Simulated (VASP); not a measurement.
# Pb: generalised stacking fault

Pb, P6_3/mmc (no. 194), 8 atoms in the cell. PBE, constrained relaxations along a path; PAW potentials Pb_d (PBE set).

Path: generalised stacking fault, a/3<10-10> on (0001); Layers in the cell: 8.

## Input

INCAR:
```
SYSTEM = Pb
PREC = Normal
ENCUT = 300
EDIFF = 1E-6
ISMEAR = 1
SIGMA = 0.2
LREAL = .FALSE.
LASPH = .TRUE.
NELM = 100
ALGO = Normal
LWAVE = .FALSE.
LCHARG = .FALSE.
IBRION = 2
NSW = 100
ISIF = 2
EDIFFG = -0.02
POTIM = 0.5
ISYM = 2
KPAR = 8
```

KPOINTS:
```
k-points
0
Gamma
  14 14 2
```

POSCAR.step1:
```
Pb
1.0
    3.4800000000      0.0000000000      0.0000000000
    1.7400000000      3.0137684052      0.0000000000
    0.0000000000      0.0000000000     22.3600000000
Pb
8
Selective dynamics
Direct
   -0.3333333333      0.6666666667      0.0000000000  F F T
    0.0000000000      0.0000000000      0.1250000000  F F T
   -0.3333333333      0.6666666667      0.2500000000  F F T
    0.0000000000      0.0000000000      0.3750000000  F F T
   -0.3333333333      0.6666666667      0.5000000000  F F T
    0.0000000000      0.0000000000      0.6250000000  F F T
   -0.3333333333      0.6666666667      0.7500000000  F F T
    0.0000000000      0.0000000000      0.8750000000  F F T
```

POSCAR.step2:
```
Pb
1.0
    3.4800000000      0.0000000000      0.0000000000
    1.7400000000      3.0137684052      0.0000000000
   -0.3480000000     -0.2009178937     22.3600000000
Pb
8
Selective dynamics
Direct
   -0.3333333333      0.6666666667      0.0000000000  F F T
    0.0083333333      0.0083333333      0.1250000000  F F T
   -0.3166666667      0.6833333333      0.2500000000  F F T
    0.0250000000      0.0250000000      0.3750000000  F F T
   -0.3000000000      0.7000000000      0.5000000000  F F T
    0.0416666667      0.0416666667      0.6250000000  F F T
   -0.2833333333      0.7166666667      0.7500000000  F F T
    0.0583333333      0.0583333333      0.8750000000  F F T
```

POSCAR.step3:
```
Pb
1.0
    3.4800000000      0.0000000000      0.0000000000
    1.7400000000      3.0137684052      0.0000000000
   -0.6960000000     -0.4018357874     22.3600000000
Pb
8
Selective dynamics
Direct
   -0.3333333333      0.6666666667      0.0000000000  F F T
    0.0166666667      0.0166666667      0.1250000000  F F T
   -0.3000000000      0.7000000000      0.2500000000  F F T
    0.0500000000      0.0500000000      0.3750000000  F F T
   -0.2666666667      0.7333333333      0.5000000000  F F T
    0.0833333333      0.0833333333      0.6250000000  F F T
   -0.2333333333      0.7666666667      0.7500000000  F F T
    0.1166666667      0.1166666667      0.8750000000  F F T
```

POSCAR.step4:
```
Pb
1.0
    3.4800000000      0.0000000000      0.0000000000
    1.7400000000      3.0137684052      0.0000000000
   -0.8700000000     -0.5022947342     22.3600000000
Pb
8
Selective dynamics
Direct
   -0.3333333333      0.6666666667      0.0000000000  F F T
    0.0208333333      0.0208333333      0.1250000000  F F T
   -0.2916666667      0.7083333333      0.2500000000  F F T
    0.0625000000      0.0625000000      0.3750000000  F F T
   -0.2500000000      0.7500000000      0.5000000000  F F T
    0.1041666667      0.1041666667      0.6250000000  F F T
   -0.2083333333      0.7916666667      0.7500000000  F F T
    0.1458333333      0.1458333333      0.8750000000  F F T
```

POSCAR.step5:
```
Pb
1.0
    3.4800000000      0.0000000000      0.0000000000
    1.7400000000      3.0137684052      0.0000000000
   -1.0440000000     -0.6027536810     22.3600000000
Pb
8
Selective dynamics
Direct
   -0.3333333333      0.6666666667      0.0000000000  F F T
    0.0250000000      0.0250000000      0.1250000000  F F T
   -0.2833333333      0.7166666667      0.2500000000  F F T
    0.0750000000      0.0750000000      0.3750000000  F F T
   -0.2333333333      0.7666666667      0.5000000000  F F T
    0.1250000000      0.1250000000      0.6250000000  F F T
   -0.1833333333      0.8166666667      0.7500000000  F F T
    0.1750000000      0.1750000000      0.8750000000  F F T
```

POSCAR.step6:
```
Pb
1.0
    3.4800000000      0.0000000000      0.0000000000
    1.7400000000      3.0137684052      0.0000000000
   -1.3920000000     -0.8036715747     22.3600000000
Pb
8
Selective dynamics
Direct
   -0.3333333333      0.6666666667      0.0000000000  F F T
    0.0333333333      0.0333333333      0.1250000000  F F T
   -0.2666666667      0.7333333333      0.2500000000  F F T
    0.1000000000      0.1000000000      0.3750000000  F F T
   -0.2000000000      0.8000000000      0.5000000000  F F T
    0.1666666667      0.1666666667      0.6250000000  F F T
   -0.1333333333      0.8666666667      0.7500000000  F F T
    0.2333333333      0.2333333333      0.8750000000  F F T
```

POSCAR.step7:
```
Pb
1.0
    3.4800000000      0.0000000000      0.0000000000
    1.7400000000      3.0137684052      0.0000000000
   -1.7400000000     -1.0045894684     22.3600000000
Pb
8
Selective dynamics
Direct
   -0.3333333333      0.6666666667      0.0000000000  F F T
    0.0416666667      0.0416666667      0.1250000000  F F T
   -0.2500000000      0.7500000000      0.2500000000  F F T
    0.1250000000      0.1250000000      0.3750000000  F F T
   -0.1666666667      0.8333333333      0.5000000000  F F T
    0.2083333333      0.2083333333      0.6250000000  F F T
   -0.0833333333      0.9166666667      0.7500000000  F F T
    0.2916666667      0.2916666667      0.8750000000  F F T
```

Commands (each step's output is kept before the next begins):
```
cat potpaw_PBE.64/Pb_d/POTCAR > POTCAR
# POSCAR: c tilted by 0 of a/3<10-10> on (0001)
cp POSCAR.step1 POSCAR
mpirun -np 8 vasp_std > vasp.out
# POSCAR: c tilted by 0.2 of a/3<10-10> on (0001)
cp POSCAR.step2 POSCAR
mpirun -np 8 vasp_std > vasp.out
# POSCAR: c tilted by 0.4 of a/3<10-10> on (0001)
cp POSCAR.step3 POSCAR
mpirun -np 8 vasp_std > vasp.out
# POSCAR: c tilted by 0.5 of a/3<10-10> on (0001)
cp POSCAR.step4 POSCAR
mpirun -np 8 vasp_std > vasp.out
# POSCAR: c tilted by 0.6 of a/3<10-10> on (0001)
cp POSCAR.step5 POSCAR
mpirun -np 8 vasp_std > vasp.out
# POSCAR: c tilted by 0.8 of a/3<10-10> on (0001)
cp POSCAR.step6 POSCAR
mpirun -np 8 vasp_std > vasp.out
# POSCAR: c tilted by 1 of a/3<10-10> on (0001)
cp POSCAR.step7 POSCAR
mpirun -np 8 vasp_std > vasp.out
```

## Result

- Unstable fault energy (mJ/m²): 26
- Energy at the end of the slip (mJ/m²): -82
- Ionic steps, all stages: 29
- Electronic steps, all stages: 239

Energy along the slip:

| Share of the slip | Fault energy (mJ/m²) |
|---|---|
| 0 | 0 |
| 0.2 | 15 |
| 0.4 | 26 |
| 0.5 | 20 |
| 0.6 | 5 |
| 0.8 | -46 |
| 1 | -82 |

Limits: the faults repeat once a cell, and the in-plane lattice is that of the given cell.

VASP 6.6.1 took 718 s on 8 cores (Intel Xeon 6975P-C (Granite Rapids)), a shared host.
